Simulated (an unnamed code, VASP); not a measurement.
# Cross-check of RbTlH2 (alpha-NaFeO2 type (invented)) between VASP and the unnamed code

One calculation is typed for both programs; each brings its own data sets. How far apart do they land? The cell is generated by rule, not measured, and may not be a known phase. Of the first pair: The cell is taken from a series of runs on this material, whose earlier steps may have relaxed, scaled, displaced or heated it; both programs get it as it stands.

Program: the unnamed code. Level of theory: plane waves, with VASP 6.6.1 beside it; PBE. Results are calculated unless marked as measured.

**1. Set-up**

Symmetry: R-3m, No. 166, trigonal system. Conventional cell: a = 4.150 Å, b = 4.150 Å, c = 19.199 Å, α = 90.00°, β = 90.00°, γ = 120.00°. Rb has 6 H at 2.95 Å nearest. Tl has 6 H at 2.82 Å nearest. H has 3 Tl at 2.82 Å and 3 Rb at 2.95 Å nearest. Farther neighbours are not listed.

**2. VASP: relaxation of cell and atoms, PBE, pair 1**

The relaxed volume is the usual yardstick between codes: in a stiff, nearly cubic crystal its relative difference is about their pressure difference at one cell divided by the bulk modulus.

Lines of VASP's logs that name or quote its potential files are left out.

The input, INCAR:

```
SYSTEM = RbTlH2
PREC = Accurate
ENCUT = 500
EDIFF = 1E-07
NELM = 120
ISMEAR = 0
SIGMA = 0.1
LREAL = .FALSE.
ALGO = Normal
GGA = PE
NBANDS = 18
LORBIT = 11
LWAVE = .FALSE.
LCHARG = .FALSE.
ISIF = 3
IBRION = 2
NSW = 80
EDIFFG = -0.005
LASPH = .TRUE.
GGA_COMPAT = .FALSE.
NELMIN = 4
KPAR = 2
```

The input, POSCAR:

```
RbTlH2
1.0
    2.0747630000      1.1978650000      6.3996250000
   -2.0747630000      1.1978650000      6.3996250000
    0.0000000000     -2.3957300000      6.3996250000
Rb Tl H
1 1 2
Direct
    0.0000000000      0.0000000000      0.0000000000
    0.4999999740      0.4999999740      0.4999999740
    0.2437228223      0.2437228223      0.2437228223
    0.7562771777      0.7562771777      0.7562771777
```

The input, KPOINTS:

```
Automatic mesh
0
Gamma
12 12 12
0 0 0
```

PAW data sets: Rb_sv, Tl_d and H (PBE family, release 64).

On the command line:

```console
> mpirun -np 2 vasp_std
```

Numbers of over 12 decimals in the logs are rounded to 6 here.

What it wrote:

```text
[banner, memory and clock lines left out]
running    2 mpi-ranks, on    1 nodes
 distrk:  each k-point on    1 cores,    2 groups
 distr:  one band on    1 cores,    1 groups

 POSCAR found type information on POSCAR RbTlH
 POSCAR found :  3 types and       4 ions
 LDA part: xc-table for (Slater+PW92), standard interpolation
 POSCAR, INCAR and KPOINTS ok, starting setup
 FFT: planning ... GRIDC
 FFT: planning ... GRID_SOFT
 FFT: planning ... GRID
 WAVECAR not read
 entering main loop
       N       E                     dE             d eps       ncg     rms          rms(c)
DAV:   1     0.107514293955E+03    0.10751E+03   -0.11322E+04  6804   0.114E+03
DAV:   2    -0.539494714782E+01   -0.11291E+03   -0.11058E+03  7602   0.223E+02
DAV:   3    -0.103840848915E+02   -0.49891E+01   -0.49777E+01 10706   0.417E+01
DAV:   4    -0.104295071810E+02   -0.45422E-01   -0.45400E-01  8472   0.367E+00
DAV:   5    -0.104304742667E+02   -0.96709E-03   -0.96701E-03  9298   0.461E-01    0.534E+00
DAV:   6    -0.940879741649E+01    0.10217E+01   -0.18259E+00  7288   0.488E+00    0.273E+00
DAV:   7    -0.927392077842E+01    0.13488E+00   -0.11173E+00  7600   0.323E+00    0.129E+00
DAV:   8    -0.929497007740E+01   -0.21049E-01   -0.14411E-01  7532   0.262E+00    0.399E-01
DAV:   9    -0.929044839311E+01    0.45217E-02   -0.38401E-02  8246   0.815E-01    0.137E-01
DAV:  10    -0.929111314464E+01   -0.66475E-03   -0.31446E-03  7570   0.300E-01    0.743E-02
DAV:  11    -0.929106804903E+01    0.45096E-04   -0.83193E-04  8016   0.148E-01    0.148E-02
DAV:  12    -0.929110450616E+01   -0.36457E-04   -0.72104E-05  7378   0.497E-02    0.482E-03
DAV:  13    -0.929110645787E+01   -0.19517E-05   -0.28607E-06  8964   0.101E-02    0.184E-03
DAV:  14    -0.929110683507E+01   -0.37719E-06   -0.69830E-07  7310   0.466E-03    0.794E-04
DAV:  15    -0.929110687342E+01   -0.38354E-07   -0.31183E-08  7086   0.110E-03
   1 F= -.92911069E+01 E0= -.92909401E+01  d E =-.929111E+01
 curvature:   0.00 expect dE= 0.000E+00 dE for cont linesearch  0.000E+00
 trial: gam= 0.00000 g(F)=  0.907E-06 g(S)=  0.555E-04 ort = 0.000E+00 (trialstep = 0.100E+01)
 search vector abs. value=  0.564E-04
 bond charge predicted
       N       E                     dE             d eps       ncg     rms          rms(c)
DAV:   1    -0.929153309329E+01   -0.42626E-03   -0.77714E-03  6916   0.663E-01    0.109E-01
DAV:   2    -0.929121349114E+01    0.31960E-03   -0.72132E-04  7180   0.218E-01    0.394E-02
DAV:   3    -0.929115261047E+01    0.60881E-04   -0.19156E-04  7324   0.103E-01    0.250E-02
DAV:   4    -0.929115407915E+01   -0.14687E-05   -0.20552E-05 10378   0.261E-02    0.495E-03
DAV:   5    -0.929115461193E+01   -0.53279E-06   -0.33625E-06  8130   0.175E-02    0.357E-03
DAV:   6    -0.929115501176E+01   -0.39983E-06   -0.32505E-07  8406   0.470E-03    0.866E-04
DAV:   7    -0.929115502025E+01   -0.84860E-08   -0.81411E-09  3778   0.663E-04
   2 F= -.92911550E+01 E0= -.92909828E+01  d E =-.481468E-04
 trial-energy change:   -0.000048  1 .order   -0.000048   -0.000056   -0.000039
 step:   2.5795(harm=  3.2448)  dis= 0.00038  next Energy=    -9.291188 (dE=-0.808E-04)
 bond charge predicted
       N       E                     dE             d eps       ncg     rms          rms(c)
DAV:   1    -0.929214341440E+01   -0.98840E-03   -0.19429E-02  6850   0.105E+00    0.171E-01
DAV:   2    -0.929134732318E+01    0.79609E-03   -0.18045E-03  7128   0.342E-01    0.622E-02
DAV:   3    -0.929119552610E+01    0.15180E-03   -0.47823E-04  7254   0.163E-01    0.395E-02
DAV:   4    -0.929119730736E+01   -0.17813E-05   -0.51196E-05 10362   0.413E-02    0.786E-03
DAV:   5    -0.929119809238E+01   -0.78502E-06   -0.82702E-06  8104   0.276E-02    0.565E-03
DAV:   6    -0.929119872739E+01   -0.63501E-06   -0.80563E-07  8574   0.742E-03    0.136E-03
DAV:   7    -0.929119874108E+01   -0.13687E-07   -0.20479E-08  3888   0.106E-03
   3 F= -.92911987E+01 E0= -.92910176E+01  d E =-.918677E-04
 curvature:  -1.48 expect dE=-0.854E-05 dE for cont linesearch -0.467E-05
 trial: gam=-0.13429 g(F)=  0.122E-05 g(S)=  0.455E-05 ort = 0.133E-04 (trialstep = 0.132E+01)
 search vector abs. value=  0.321E-05
 reached required accuracy - stopping structural energy minimisation
```

Hardware: 2 MPI ranks of Intel Xeon Platinum 8488C (Sapphire Rapids), shared host.

From OUTCAR (step 2):

```text
ion  position               nearest neighbor table
   1  0.000  0.000  0.000-   4 2.95   4 2.95   3 2.95   3 2.95   4 2.95   3 2.95   2 4.00   2 4.00
                             2 4.00   2 4.00   2 4.00   2 4.00
   2  0.500  0.500  0.500-   1 4.00   1 4.00   1 4.00   1 4.00   1 4.00   1 4.00
   3  0.244  0.244  0.244-   1 2.95   1 2.95   1 2.95
   4  0.756  0.756  0.756-   1 2.95   1 2.95   1 2.95

  LATTYP: Found a trigonal (rhomboedric) cell.
 ALAT       =     6.8333536572
 COS(alpha) =     0.8156262026

 Subroutine GETGRP returns: Found 12 space group operations
 (whereof 12 operations were pure point group operations)

The static configuration has the point symmetry D_3d.

 Found    189 irreducible k-points:

   k-points           NKPTS =    189   k-points in BZ     NKDIM =    189   number of bands    NBANDS=     18

   dimension x,y,z NGX =    50 NGY =   50 NGZ =   50
   dimension x,y,z NGXF=   100 NGYF=  100 NGZF=  100

   ENCUT  =  500.0 eV  36.75 Ry    6.06 a.u.  12.46 12.46 12.46*2*pi/ulx,y,z

   NELECT =      24.0000    total number of electrons

 k-points in reciprocal lattice and weights: Automatic mesh
   0.00000000  0.00000000  0.00000000       0.001
   0.08333333 -0.00000000  0.00000000       0.003
   0.16666667 -0.00000000  0.00000000       0.003
   0.25000000  0.00000000  0.00000000       0.003
   0.33333333  0.00000000  0.00000000       0.003
   0.41666667  0.00000000 -0.00000000       0.003
   0.50000000  0.00000000  0.00000000       0.002
   0.08333333  0.08333333  0.00000000       0.003
   0.16666667  0.08333333  0.00000000       0.007
[...]
-0.41666667  0.50000000  0.41666667       0.003
   0.50000000  0.50000000  0.50000000       0.001

 average (electrostatic) potential at core
       1 -37.8971       2 -87.7349       3 -33.1114       4 -33.1114

 E-fermi :   2.2560

 k-point     1 :       0.0000    0.0000    0.0000
  band No.  band energies     occupation
    ...
      8      -9.4701      2.00000
      9      -9.4701      2.00000
     10      -5.4507      2.00000
     11      -0.6049      2.00000
     12       1.0904      2.00000
     13       5.3037      0.00000
     14       5.8964      0.00000
     15       7.0339      0.00000
     16       7.0339      0.00000
     17       7.2752      0.00000
    ...

 k-point     2 :       0.0833   -0.0000    0.0000
  band No.  band energies     occupation
    ...
      8      -9.4696      2.00000
      9      -9.4644      2.00000
     10      -5.3681      2.00000
     11      -0.5875      2.00000
     12       1.1120      2.00000
     13       4.9641      0.00000
     14       5.4690      0.00000
     15       6.7244      0.00000
     16       7.0232      0.00000
     17       7.4189      0.00000
    ...

 k-point     3 :       0.1667   -0.0000    0.0000
  band No.  band energies     occupation
    ...
      8      -9.4661      2.00000
      9      -9.4506      2.00000
     10      -5.1274      2.00000
     11      -0.5246      2.00000
     12       1.0531      2.00000
     13       4.3432      0.00000
     14       4.7947      0.00000
     15       6.1679      0.00000
     16       7.0210      0.00000
     17       7.7659      0.00000
    ...

  Total       -0.0006767     -0.0006767     -0.0193999     -0.0000000     -0.0000000      0.0000000
  in kB       -0.0114018     -0.0114018     -0.3268713     -0.0000000     -0.0000000      0.0000000
  external PRESSURE =      -0.1165583 kB  Pullay stress =       0.0000000 kB

  energy-cutoff  :      500.00
  volume of cell :       95.09
      direct lattice vectors                 reciprocal lattice vectors
     2.072686381  1.196666063  6.389615428     0.241232829  0.139275836  0.052167981
    -2.072686381  1.196666063  6.389615428    -0.241232829  0.139275836  0.052167981
     0.000000000 -2.393332126  6.389615428     0.000000000 -0.278551673  0.052167981

 POSITION                                       TOTAL-FORCE (eV/Angst)
 -----------------------------------------------------------------------------------
      0.00000     -0.00000      0.00000         0.000000     -0.000000      0.000000
      0.00000      0.00000      9.58442         0.000000     -0.000000      0.000000
      0.00000      0.00000      4.67150         0.000000      0.000000     -0.003561
      0.00000      0.00000     14.49734         0.000000      0.000000      0.003561
 -----------------------------------------------------------------------------------
    total drift:                                0.000000     -0.000000      0.000379

  FREE ENERGIE OF THE ION-ELECTRON SYSTEM (eV)
  ---------------------------------------------------
  free  energy   TOTEN  =        -9.2911987411 eV

  energy  without entropy=       -9.2908365029  energy(sigma->0) =       -9.29101762

 reached required accuracy - stopping structural energy minimisation

 total charge
# of ion       s       p       d       tot
------------------------------------------
    1        1.948   5.340   0.028   7.316
    2        1.290   0.195   9.653  11.138
    3        0.475   0.001   0.000   0.476
    4        0.475   0.001   0.000   0.476
--------------------------------------------------
tot          4.188   5.537   9.681  19.406

[... 3 further parts left out ...]
```

CONTCAR:

```
RbTlH2
   1.00000000000000
     2.0726863806494427    1.1966660631885526    6.3896154283796314
    -2.0726863806494427    1.1966660631885526    6.3896154283796314
     0.0000000000000000   -2.3933321263771052    6.3896154283796314
  Rb              Tl              H
     1     1     2
Direct
     0.0000000000000000    0.0000000000000000    0.0000000000000000
     0.4999999739999978    0.4999999739999978    0.4999999739999978
     0.2437029423986733    0.2437029423986733    0.2437029423986733
     0.7562970576013267    0.7562970576013267    0.7562970576013267
```

(Continued in part 2 of 2.)

[Lines on the potential files, build, host, timing and source positions are cut from VASP's logs without a mark.]

[Logs are printed without paths, hosts, clocks, repeated set-up lines and the standing remarks that a program may print on its own settings, such as how far it seeks lower states.]

[Hosts, paths, dates, database ids (printed as entryN), source tags and the programs' standing remarks are cut or masked in the printed files.]

[VASP runs that did not converge can be left out without a line of their own.]
